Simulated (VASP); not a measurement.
# Molecules on alpha-Al2O3(0001), part 2 of 3

Do small molecules bind whole or split on this face, and how strongly? Model: alpha-Al2O3(0001), 2 x 2, three oxygen layers.

VASP 6.6.1, plane waves and PAW; the level of theory is named at each step.

So far: The starting structure; Relax the state, PBE.

**3. Potential of the state, PBE**

State “clean”: a tighter run that also writes the potential.

Level: PBE with D3(BJ); plane waves and PAW (Al, O).

File INCAR:

```
SYSTEM = Al2O3
PREC = Normal
ENCUT = 400
EDIFF = 1E-06
NELM = 120
ISMEAR = 0
SIGMA = 0.05
LREAL = Auto
ALGO = Fast
GGA = PE
IVDW = 12
NBANDS = 186
LASPH = .TRUE.
LORBIT = 11
LWAVE = .FALSE.
LCHARG = .TRUE.
KPAR = 6
IDIPOL = 3
LDIPOL = .TRUE.
DIPOL = 0.5 0.5 0.495
LVHAR = .TRUE.
LVACPOTAV = .TRUE.
NEDOS = 1500
```

File POSCAR:

```
Al2O3
1.0
    9.5901182490      0.0000000000      0.0000000000
   -4.7950591250      8.3052860290      0.0000000000
    0.0000000000      0.0000000000     20.0523300370
Al O
24 36
Selective dynamics
Direct
    0.1666686057      0.3333339339      0.4327524578  T T T
    0.1666665821      0.8333323380      0.4327538050  T T T
    0.6666677190      0.3333345365      0.4327529330  T T T
    0.6666670777      0.8333315047      0.4327532287  T T T
    0.3333333330      0.1666666670      0.3490866140  F F F
    0.3333333330      0.6666666670      0.3490866140  F F F
    0.8333333330      0.1666666670      0.3490866140  F F F
    0.8333333330      0.6666666670      0.3490866140  F F F
    0.0000000504      0.9999962446      0.4483662241  T T T
    0.0000012781      0.5000024418      0.4483662147  T T T
    0.4999982299      0.9999974410      0.4483662503  T T T
    0.5000020858      0.5000007417      0.4483662039  T T T
    0.3333313137      0.1666591477      0.5476830071  T T T
    0.3333321217      0.6666654714      0.5476835050  T T T
    0.8333302681      0.1666609062      0.5476821679  T T T
    0.8333339791      0.6666643931      0.5476841472  T T T
    0.0000162576      0.9999845443      0.6060848345  T T T
    0.0000321404      0.5000356154      0.6060853231  T T T
    0.4999956489      0.9999828843      0.6060875092  T T T
    0.5000408054      0.5000144088      0.6060855244  T T T
    0.1666682584      0.3333279449      0.5622709479  T T T
    0.1666632806      0.8333228616      0.5622714931  T T T
    0.6666648991      0.3333292968      0.5622711884  T T T
    0.6666646354      0.8333201532      0.5622712555  T T T
    0.1531250000      0.0000000000      0.3911881110  F F F
    0.1531250000      0.5000000000      0.3911881110  F F F
    0.6531250000      0.0000000000      0.3911881110  F F F
    0.6531250000      0.5000000000      0.3911881110  F F F
    0.0000000000      0.1531250000      0.3911881110  F F F
    0.0000000000      0.6531250000      0.3911881110  F F F
    0.5000000000      0.1531250000      0.3911881110  F F F
    0.5000000000      0.6531250000      0.3911881110  F F F
    0.3468750000      0.3468750000      0.3911881110  F F F
    0.3468750000      0.8468750000      0.3911881110  F F F
    0.8468750000      0.3468750000      0.3911881110  F F F
    0.8468750000      0.8468750000      0.3911881110  F F F
    0.4945173473      0.1745674552      0.6047534455  T T T
    0.4945137301      0.6745587074      0.6047532585  T T T
    0.9945148585      0.1745852319      0.6047529317  T T T
    0.9945146460      0.6745428238      0.6047539293  T T T
    0.3253914249      0.3198980343      0.6047518427  T T T
    0.3254240373      0.8199275431      0.6047527639  T T T
    0.8253911423      0.3198918239      0.6047520047  T T T
    0.8254200306      0.8199299278      0.6047527589  T T T
    0.1800310204      0.0054968067      0.6047546800  T T T
    0.1800366281      0.5054842467      0.6047544559  T T T
    0.6800488820      0.0054950083      0.6047544797  T T T
    0.6800260810      0.5054865645      0.6047546801  T T T
    0.0115731014      0.3363242795      0.4976887741  T T T
    0.0115747296      0.8363292334      0.4976856241  T T T
    0.5115733835      0.3363259288      0.4976875018  T T T
    0.5115753188      0.8363280546      0.4976867972  T T T
    0.1636676340      0.1752430555      0.4976894019  T T T
    0.1636666920      0.6752396514      0.4976872816  T T T
    0.6636691245      0.1752420021      0.4976896906  T T T
    0.6636658234      0.6752407925      0.4976874249  T T T
    0.3247559607      0.4884166983      0.4976872167  T T T
    0.3247588711      0.9884198931      0.4976863064  T T T
    0.8247568568      0.4884158369      0.4976864287  T T T
    0.8247576266      0.9884208587      0.4976876982  T T T
```

File KPOINTS:

```
Automatic mesh
0
Gamma
3 3 1
0 0 0
```

The projector-augmented-wave data sets are Al and O (PBE family, release 64).

Command:

```console
$ mpirun -np 6 vasp_std
```

The program printed:

```text
[banner, memory and clock lines left out]
running    6 mpi-ranks, on    1 nodes
[...]
[... a notice as in an earlier step ...]

 LDA part: xc-table for (Slater+PW92), standard interpolation
 POSCAR, INCAR and KPOINTS ok, starting setup
[...]
entering main loop
       N       E                     dE             d eps       ncg     rms          rms(c)
DAV:   1     0.242534841769E+04    0.24253E+04   -0.11267E+05  2052   0.105E+03
DAV:   2    -0.108044479994E+03   -0.25334E+04   -0.24377E+04  2520   0.304E+02
DAV:   3    -0.488515345693E+03   -0.38047E+03   -0.37819E+03  2216   0.125E+02
DAV:   4    -0.498073467799E+03   -0.95581E+01   -0.95300E+01  2232   0.229E+01
[...]
RMM:  25    -0.425493269427E+03   -0.61221E-05   -0.35535E-06  1796   0.303E-03    0.194E-03
RMM:  26    -0.425493270718E+03   -0.12915E-05   -0.50431E-07  1535   0.119E-03    0.154E-03
RMM:  27    -0.425493271597E+03   -0.87932E-06   -0.36467E-07  1501   0.109E-03
|                                                                             |
|           W    W    AA    RRRRR   N    N  II  N    N   GGGG   !!!           |
|           W    W   A  A   R    R  NN   N  II  NN   N  G    G  !!!           |
|           W    W  A    A  R    R  N N  N  II  N N  N  G       !!!           |
|           W WW W  AAAAAA  RRRRR   N  N N  II  N  N N  G  GGG   !            |
|           WW  WW  A    A  R   R   N   NN  II  N   NN  G    G                |
|           W    W  A    A  R    R  N    N  II  N    N   GGGG   !!!           |
|                                                                             |
|     Did not find any points to average over, which means that no vacuum     |
|     field-free region was found. Please increase the size of  your cell     |
|     in the dimension of the dipole correction to obtain accurate            |
|     workfunction values.                                                    |
|                                                                             |

   1 F= -.43516729E+03 E0= -.43516729E+03  d E =-.179133E-11
```

Run time: 3.1 min. Hardware: 6 MPI ranks of Intel Xeon 6975P-C (Granite Rapids), shared host; peak memory 5.6 GiB.

OUTCAR, selected parts (step 3):

```text
  LATTYP: Found a hexagonal cell.
 ALAT       =     9.5901182490
 C/A-ratio  =     2.0909366826

 Subroutine GETGRP returns: Found  1 space group operations
 (whereof  1 operations were pure point group operations)

The static configuration has the point symmetry C_1 .

 Found      5 irreducible k-points:

   dimension x,y,z NGX =    48 NGY =   48 NGZ =   98
   dimension x,y,z NGXF=    96 NGYF=   96 NGZF=  196

   ENCUT  =  400.0 eV  29.40 Ry    5.42 a.u.  15.64 15.64 32.70*2*pi/ulx,y,z

   NELECT =     288.0000    total number of electrons

 dipolmoment           0.000000      0.000000      1.474632 electrons x Angstroem

 E-fermi :  -1.3237

 k-point     1 :       0.0000    0.0000    0.0000
  band No.  band energies     occupation
    ...
    140      -1.6002      2.00000
    141      -1.5996      2.00000
    142      -1.5992      2.00000
    143      -1.5806      2.00000
    144      -1.5803      2.00000
    145      -0.9438      0.00000
    146      -0.6108      0.00000
    147      -0.6107      0.00000
    148      -0.6106      0.00000
    149       2.0326      0.00000
    ...

 k-point     2 :       0.3333   -0.0000    0.0000
  band No.  band energies     occupation
    ...
    140      -1.7093      2.00000
    141      -1.6540      2.00000
    142      -1.6093      2.00000
    143      -1.6050      2.00000
    144      -1.6009      2.00000
    145      -0.8402      0.00000
    146      -0.6891      0.00000
    147      -0.6179      0.00000
    148      -0.6179      0.00000
    149       2.2356      0.00000
    ...

 Edisp (eV)   -9.67402

  Total      -1.22844    -1.48592   -42.56216    -0.15864    -0.00093     0.00408
  in kB      -1.23231    -1.49060   -42.69636    -0.15914    -0.00094     0.00409
  external pressure =      -15.14 kB  Pullay stress =        0.00 kB

 POSITION                                       TOTAL-FORCE (eV/Angst)
 -----------------------------------------------------------------------------------
      0.00002      2.76843      8.67770        -0.000469     -0.000564      0.010466
     -2.39753      6.92106      8.67772         0.000193      0.000249      0.008759
      4.79506      2.76844      8.67770         0.000269     -0.000984      0.009939
      2.39754      6.92106      8.67771        -0.000279      0.000665      0.009492
      2.39753      1.38421      7.00000        -0.000078      0.000061      6.328971
     -0.00000      5.53686      7.00000        -0.000032      0.000075      6.328970
      7.19259      1.38421      7.00000        -0.000079      0.000078      6.328938
      4.79506      5.53686      7.00000        -0.000050      0.000056      6.328981
     -4.79504      8.30525      8.99079        -0.000615      0.001535      0.026455
     -2.39753      4.15266      8.99079         0.000521     -0.001686      0.026458
     -0.00000      8.30526      8.99079         0.000837      0.000986      0.026539
      2.39755      4.15265      8.99079        -0.000534     -0.000756      0.026492
      2.39755      1.38415     10.98232        -0.000219      0.001198     -0.005724
     -0.00001      5.53685     10.98233         0.001298     -0.001807     -0.006347
      7.19259      1.38417     10.98230         0.000413      0.000602     -0.004868
      4.79508      5.53684     10.98234        -0.000252     -0.000785     -0.006941
     -4.79483      8.30516     12.15341        -0.019670      0.006234      0.021753
     -2.39739      4.15294     12.15342        -0.010561     -0.028776      0.021293
      0.00004      8.30514     12.15347        -0.003884      0.002884      0.021588
      2.39785      4.15276     12.15343        -0.023303     -0.017072      0.021308
      0.00004      2.76838     11.27484        -0.002104      0.000625     -0.009974
     -2.39751      6.92098     11.27485        -0.000956      0.003207     -0.010160
      4.79506      2.76840     11.27485         0.000323     -0.000674     -0.009945
      2.39757      6.92096     11.27485        -0.002148      0.004110     -0.009913
      1.46849      0.00000      7.84423         2.348895      0.635000     -2.115788
     -0.92904      4.15264      7.84423         2.348790      0.635230     -2.115931
      6.26355      0.00000      7.84423         2.348819      0.634979     -2.115815
      3.86602      4.15264      7.84423         2.348839      0.635247     -2.115896
     -0.73424      1.27175      7.84423        -1.724326      1.716516     -2.115573
     -3.13177      5.42439      7.84423        -1.724486      1.716733     -2.115494
      4.06082      1.27175      7.84423        -1.724417      1.716643     -2.115566
      1.66329      5.42439      7.84423        -1.724437      1.716581     -2.115541
      1.66329      2.88090      7.84423        -0.624020     -2.351374     -2.115803
     -0.73424      7.03354      7.84423        -0.624323     -2.351536     -2.115667
      6.45835      2.88090      7.84423        -0.624155     -2.351303     -2.115726
      4.06082      7.03354      7.84423        -0.624171     -2.351575     -2.115747
      3.90542      1.44983     12.12672        -0.012524      0.017403      0.008090
      1.50790      5.60240     12.12671        -0.012869      0.021710      0.008086
[...]
-----------------------------------------------------------------------------------
    total drift:                                0.003135     -0.001837      0.343451

  FREE ENERGIE OF THE ION-ELECTRON SYSTEM (eV)
  ---------------------------------------------------
  free  energy   TOTEN  =      -435.1672878775 eV

  energy  without entropy=     -435.1672878775  energy(sigma->0) =     -435.16728788

 vacuum level on the upper side and lower side of the slab         5.272         1.910

 total charge
# of ion       s       p       d       tot
------------------------------------------
    1        0.313   0.395   0.000   0.709
    2        0.313   0.395   0.000   0.709
    3        0.313   0.395   0.000   0.709
    4        0.313   0.395   0.000   0.709
    5        0.354   0.320   0.000   0.674
    6        0.354   0.320   0.000   0.674
    7        0.354   0.320   0.000   0.674
    8        0.354   0.320   0.000   0.674
    9        0.310   0.410   0.000   0.719
   10        0.310   0.410   0.000   0.719
   11        0.310   0.410   0.000   0.719
   12        0.310   0.410   0.000   0.719
   13        0.303   0.386   0.000   0.689
   14        0.303   0.386   0.000   0.689
   15        0.303   0.386   0.000   0.689
   16        0.303   0.386   0.000   0.689
   17        0.379   0.462   0.000   0.842
   18        0.379   0.462   0.000   0.842
   19        0.379   0.462   0.000   0.842
   20        0.379   0.462   0.000   0.842
   21        0.327   0.436   0.000   0.763
   22        0.327   0.436   0.000   0.763
   23        0.327   0.436   0.000   0.763
   24        0.327   0.436   0.000   0.763
   25        1.579   3.572   0.000   5.151
   26        1.579   3.572   0.000   5.151
   27        1.579   3.572   0.000   5.151
   28        1.579   3.572   0.000   5.151
   29        1.579   3.571   0.000   5.151
   30        1.579   3.572   0.000   5.151
   31        1.579   3.572   0.000   5.151
   32        1.579   3.572   0.000   5.151
   33        1.579   3.572   0.000   5.151
   34        1.579   3.572   0.000   5.151
   35        1.579   3.572   0.000   5.151
   36        1.579   3.572   0.000   5.151
   37        1.582   3.656   0.000   5.238
[...]
--------------------------------------------------
tot         64.775 139.687   0.000 204.462

[... 2 parts as in an earlier step ...]

[... 6 further parts left out ...]
```

This run gave:

```
energy(sigma→0) of the program                              : -435.1673 eV
highest filled level below the vacuum, upper and lower side : 6.83, 3.47 eV
```

**4. Relax the state, PBE**

State “HF, split”: the free atoms relax, with the lowest layers held.

This step took 2 runs, an earlier one stopped by its limit of time or steps; the last is shown.

Level: PBE with D3(BJ); plane waves and PAW (Al, O, F, H).

System, named by how it was started: HF split on alpha-Al2O3(0001), 2 x 2, three oxygen layers. The cell holds 62 atoms: 24 Al, 36 O, 1 F and 1 H. Its edges and angles: a = 9.590 Å, b = 9.590 Å, c = 21.752 Å, α = 90.0°, β = 90.0°, γ = 120.0°. It derives from Al2O3. Vacuum lies along c.

File INCAR:

```
SYSTEM = Al24HO36F
PREC = Normal
ENCUT = 400
EDIFF = 1E-05
NELM = 120
ISMEAR = 0
SIGMA = 0.05
LREAL = Auto
ALGO = Fast
GGA = PE
IVDW = 12
NBANDS = 192
LASPH = .TRUE.
LORBIT = 11
LWAVE = .FALSE.
LCHARG = .FALSE.
KPAR = 6
IBRION = 2
NSW = 70
ISIF = 2
EDIFFG = -0.05
POTIM = 0.25
MAXMIX = 40
IDIPOL = 3
LDIPOL = .TRUE.
DIPOL = 0.5 0.5 0.467
ISYM = 0
```

File POSCAR:

```
Al24HO36F
1.0
    9.5901182490      0.0000000000      0.0000000000
   -4.7950591250      8.3052860290      0.0000000000
    0.0000000000      0.0000000000     21.7523300370
Al O F H
24 36 1 1
Selective dynamics
Direct
    0.1695138012      0.3343322736      0.4000486924  T T T
    0.1664885502      0.8360965789      0.3979996932  T T T
    0.6643700546      0.3303193162      0.3994515523  T T T
    0.6662456990      0.8339472339      0.3990524704  T T T
    0.3333333330      0.1666666670      0.3218046060  F F F
    0.3333333330      0.6666666670      0.3218046060  F F F
    0.8333333330      0.1666666670      0.3218046060  F F F
    0.8333333330      0.6666666670      0.3218046060  F F F
    0.0004373735      0.0015406048      0.4154621063  T T T
    0.9999197116      0.5002380586      0.4079937864  T T T
    0.5009534577      0.0000317920      0.4143147574  T T T
    0.4997014721      0.4993985916      0.4137370168  T T T
    0.3316336690      0.1666545614      0.5062230508  T T T
    0.3387410649      0.6666438180      0.5076090766  T T T
    0.8341029411      0.1622354506      0.5075975580  T T T
    0.8313503145      0.6739212024      0.5008190982  T T T
    0.0012596826      0.0009973322      0.5873154101  T T T
    0.0046792011      0.4925758812      0.5270272732  T T T
    0.5006842185      0.9996967156      0.5653114392  T T T
    0.5056869772      0.5031756620      0.5636619168  T T T
[... 36 atom lines left out ...]
    0.3268584178      0.4891285153      0.4587076204  T T T
    0.3236547083      0.9872882987      0.4581006622  T T T
    0.8358274131      0.4943255795      0.4608994210  T T T
    0.8214416637      0.9886412169      0.4574753719  T T T
    0.9959630618      0.9788281717      0.6638145845  T T T
    0.9590356981      0.6688612994      0.5986996275  T T T
```

KPOINTS is that of step 3.

PAW data sets: Al, O, F and H (PBE family, release 64).

Command:

```console
$ mpirun -np 6 vasp_std
```

The program printed:

```text
[banner, memory and clock lines left out]
running    6 mpi-ranks, on    1 nodes
[...]
[... a notice as in an earlier step ...]

 LDA part: xc-table for (Slater+PW92), standard interpolation
 POSCAR, INCAR and KPOINTS ok, starting setup
[...]
entering main loop
       N       E                     dE             d eps       ncg     rms          rms(c)
DAV:   1     0.256341781914E+04    0.25634E+04   -0.11497E+05  2112   0.103E+03
DAV:   2    -0.835653874447E+02   -0.26470E+04   -0.25531E+04  2616   0.304E+02
DAV:   3    -0.496984930713E+03   -0.41342E+03   -0.41109E+03  2264   0.127E+02
DAV:   4    -0.507736628982E+03   -0.10752E+02   -0.10719E+02  2288   0.239E+01
[...]
RMM:  24    -0.435417759937E+03   -0.21818E-04   -0.27010E-06   900   0.235E-03    0.143E-03
RMM:  25    -0.435417770952E+03   -0.11015E-04   -0.12484E-06   729   0.181E-03    0.783E-04
RMM:  26    -0.435417773905E+03   -0.29529E-05   -0.50974E-07   621   0.154E-03
   1 F= -.44520051E+03 E0= -.44520048E+03  d E =-.445201E+03
[... from here on, the cycles between the ionic steps are left out ...]
   2 F= -.44520234E+03 E0= -.44520232E+03  d E =-.183325E-02
   3 F= -.44520236E+03 E0= -.44520233E+03  d E =-.184588E-02
   4 F= -.44520360E+03 E0= -.44520357E+03  d E =-.124164E-02
   5 F= -.44520380E+03 E0= -.44520378E+03  d E =-.144695E-02
   6 F= -.44520458E+03 E0= -.44520455E+03  d E =-.771882E-03
   7 F= -.44520545E+03 E0= -.44520542E+03  d E =-.164504E-02
   8 F= -.44520626E+03 E0= -.44520623E+03  d E =-.806191E-03
   9 F= -.44520728E+03 E0= -.44520724E+03  d E =-.183052E-02
  10 F= -.44520796E+03 E0= -.44520792E+03  d E =-.679531E-03
  11 F= -.44520840E+03 E0= -.44520836E+03  d E =-.112001E-02
  12 F= -.44520892E+03 E0= -.44520889E+03  d E =-.518353E-03
  13 F= -.44520893E+03 E0= -.44520890E+03  d E =-.527276E-03
  14 F= -.44520929E+03 E0= -.44520926E+03  d E =-.366513E-03
 trial-energy change:   -0.000367  1 .order   -0.000343   -0.000524   -0.000162
 step:   1.2511(harm=  1.2511)  dis= 0.00349  next Energy=  -445.209306 (dE=-0.379E-03)
 reached required accuracy - stopping structural energy minimisation
```

It took 15 min on 6 MPI ranks; peak memory 7.5 GiB.

OUTCAR, selected parts (step 4):

```text
 Edisp (eV)   -9.77791

 Edisp (eV)   -9.77749

  Total      -6.66982    -7.44831   -43.95530    -0.75386    -0.44508     0.13735
  in kB      -6.16794    -6.88785   -40.64784    -0.69713    -0.41159     0.12701
  external pressure =      -17.90 kB  Pullay stress =        0.00 kB

 POSITION                                       TOTAL-FORCE (eV/Angst)
 -----------------------------------------------------------------------------------
      0.02287      2.77422      8.69827        -0.007297     -0.008181      0.006012
     -2.41482      6.94279      8.65929         0.004726      0.007470      0.000002
      4.78644      2.74287      8.68664        -0.001579      0.006171     -0.006466
      2.39160      6.92673      8.67983         0.015486     -0.001651      0.004254
      2.39753      1.38421      7.00000        -0.052165      0.028471      6.235284
     -0.00000      5.53686      7.00000         0.222933      0.069097      6.244711
      7.19259      1.38421      7.00000         0.079298     -0.214654      6.260407
      4.79506      5.53686      7.00000        -0.226747      0.129123      6.206322
     -0.00342      0.00860      9.04220        -0.003896      0.003392     -0.006784
      7.19098      4.15246      8.88273         0.003160     -0.005083      0.014722
      0.00816      8.30264      9.01351        -0.007058      0.000386      0.000632
      2.39768      4.14888      9.00093         0.006230     -0.004717     -0.003967
      2.38327      1.37677     11.00851         0.001442     -0.008923      0.000795
      0.05251      5.53073     11.03821         0.003015     -0.012584      0.008995
[...]
-----------------------------------------------------------------------------------
    total drift:                                0.018448      0.021878      0.021609

  FREE ENERGIE OF THE ION-ELECTRON SYSTEM (eV)
  ---------------------------------------------------
  free  energy   TOTEN  =      -445.2092936187 eV

  energy  without entropy=     -445.2092310589  energy(sigma->0) =     -445.20926234

[... 1 part as in an earlier step ...]

[... 3 further parts left out ...]
[key lines of the parts left out:]
E-fermi :  -1.6328
```

Numbers from this step:

- energy(sigma→0) of the program: -445.2093 eV
- ionic steps: 14

(Part 2 of 3 ends here.)

[Lines on the potential files, build, host, timing and source positions are cut from VASP's logs without a mark.]

[Logs are printed without paths, hosts, clocks, repeated set-up lines and the standing remarks that a program may print on its own settings, such as how far it seeks lower states.]

[Hosts, paths, dates, database ids (printed as entryN), source tags and the programs' standing remarks are cut or masked in the printed files.]

[In band tables of VASP the shares of atoms and orbitals are scaled to a sum of 1 inside the atoms' spheres.]
